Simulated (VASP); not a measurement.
A cell of PbI$_{2}$ (1T layered) near equilibrium:

```xyz
3
Lattice="2.3137 -4.0074 0.0000 2.3137 4.0074 0.0000 0.0000 0.0000 7.2445" Properties=species:S:1:pos:R:3 pbc="T T T"
Pb     0.0000     0.0000     0.0000
I      2.3137     1.3358     1.8634
I      2.3137    -1.3358     5.3811
```

All values below come from r2SCAN meta-GGA, VASP's PBE PAW potentials (set 64) (plane waves; VASP 6.6.1).

Unless said otherwise, spin-orbit coupling is left out, though it shifts the bands of the heavy elements here.

```tsv
run	ΔE (meV/atom)	σxx	σyy	σzz	largest shear component, with its sign (GPa)	largest force (eV/Å)	gap (eV)
as it is	0.0	0.00	0.00	0.04	0.00	0.012	2.73
after one change	0.5	0.01	0.03	0.06	-0.01	0.063	2.73
```
Stress is in GPa, positive when the cell is compressed; gaps are those on the k-mesh, and 0.00 means metallic.

### Question
Which change was made?
(A) atom 2 (I) moved by -0.100 Å along z
(B) atom 1 (Pb) moved by 0.050 Å along y
(C) isotropic strain of -1.0 %

### Answer
B, atom 1 (Pb) moved by 0.050 Å along y

The compound is PbI2 in the 1T layered structure.
